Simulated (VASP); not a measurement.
These are PBE GGA, VASP's PBE PAW potentials (set 64) (plane waves; VASP 6.6.1) values and carry that method's errors.

The input files of a VASP run:

KPOINTS:
```
Automatic mesh
0
Gamma
10 10 1
0 0 0
```

POSCAR:
```
Pt(100) slab
1
    2.8048974085     0.0000000000     0.0000000000
    0.0000000000     2.8048974085    -0.0000000000
   -0.0000000000    -0.0000000000    31.0456817948
Pt
8
Direct
  0.0000000000   0.5000000000   0.2764020000
  0.5000000000   0.0000000000   0.3402870000
  0.0000000000   0.5000000000   0.4041720000
  0.5000000000   0.0000000000   0.4680570000
  0.0000000000   0.5000000000   0.5319430000
  0.5000000000   0.0000000000   0.5958280000
  0.0000000000   0.5000000000   0.6597130000
  0.5000000000   0.0000000000   0.7235980000
```

**INCAR**
```
EDIFF = 1E-5   ! SCF stop (eV)
LMAXMIX = 6
LDIPOL = T
ALGO = Normal   ! blocked Davidson
SYSTEM = Pt(100) slab
LREAL = F   ! projection in real space or not
IDIPOL = 3
IBRION = 2   ! conjugate gradients
NELMIN = 4
LWAVE = T
PREC = Normal
NSW = 50
ISIF = 2
LCHARG = F
GGA = PE   ! PBE
NELM = 100
LASPH = T   ! aspherical one-centre terms
ISMEAR = 1
DIPOL = 0.5 0.5 0.5
SIGMA = 0.1   ! width (eV)
ENCUT = 400   ! plane-wave cut-off (eV)
EDIFFG = -0.03
```

POTCAR, in this order: Pt (PBE.64 set). Program: vasp_std.

Task: What will the output report for the number of irreducible k-points (NKPTS), largest plane-wave count, number of space-group operations, FFT grid (NGX, NGY, NGZ)?

Result: 
```yaml
number of irreducible k-points (NKPTS): 21
largest_plane_wave_count: 4529
number_of_space_group_operations: 16
FFT grid (NGX, NGY, NGZ): 14 × 14 × 160
```

The cell is a thin slab with vacuum, built from Pt (fcc): (100) face.
